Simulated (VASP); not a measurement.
All values below come from PBE GGA, VASP's PBE PAW potentials (set 64) (plane waves; VASP).

The input files of a VASP run:

KPOINTS:
```
Automatic
0
gamma
 13 13 13
0 0 0
```

File POSCAR:
```
CoAl
1.0
  2.7660205327   0.0000000000   0.0000000000
  0.0000000000   2.7660205327   0.0000000000
  0.0000000000   0.0000000000   2.7660205327
Al Co
1 1
Direct
  0.5000000000   0.5000000000   0.5000000000
  0.0000000000   0.0000000000   0.0000000000
```

### INCAR
```
# general
SYSTEM  = CoAl
PREC    = Accurate
ENCUT   = 500
LREAL   = .FALSE.
LASPH   = .TRUE.

# electronic loop
EDIFF   = 1E-6
NELM    = 100
ALGO    = Normal
LMAXMIX = 4

# smearing
ISMEAR  = 1
SIGMA   = 0.1

# functional
GGA     = PE

# ions
IBRION  = 2
NSW     = 40
ISIF    = 3
EDIFFG  = -0.02
PSTRESS = 200

# output
LWAVE   = .FALSE.
LCHARG  = .FALSE.
```

POTCAR, in this order: Al Co (PBE.64 set). Program: vasp_std.

Predict the energy per atom (σ→0) without the pressure–volume term, and the band gap (on the k-mesh).

| Quantity | Value |
|---|---|
| energy per atom (σ→0) | -5.937 eV/atom |
| band gap (on the k-mesh) | none (metal, semimetal or under 0.01 eV) |

File OSZICAR:
```
...
DAV:   7    -0.119054955489E+02    0.37274E+01   -0.28966E+01  1856   0.791E+01    0.200E+00
DAV:   8    -0.118886404532E+02    0.16855E-01   -0.20356E-01  1790   0.427E+00    0.118E+00
DAV:   9    -0.118735965923E+02    0.15044E-01   -0.49372E-02  2044   0.321E+00    0.296E-01
DAV:  10    -0.118731943542E+02    0.40224E-03   -0.13912E-03  2282   0.555E-01    0.155E-01
DAV:  11    -0.118731813678E+02    0.12986E-04   -0.23449E-05  1922   0.446E-02    0.169E-02
DAV:  12    -0.118731769665E+02    0.44013E-05   -0.22968E-05  1990   0.709E-02    0.564E-03
DAV:  13    -0.118731770361E+02   -0.69631E-07   -0.27978E-07   884   0.556E-03
   1 F= -.92314642E+01 E0= -.92312888E+01  d E =-.923146E+01
```

The compound is CoAl in the CsCl type structure. It was relaxed first under an external pressure of 20 GPa. The run is not spin-polarised, so no magnetic state was tried. With PSTRESS set, F and E0 in the last line of OSZICAR include the pressure–volume term, while the energy in the table and in the DAV lines doesn't.
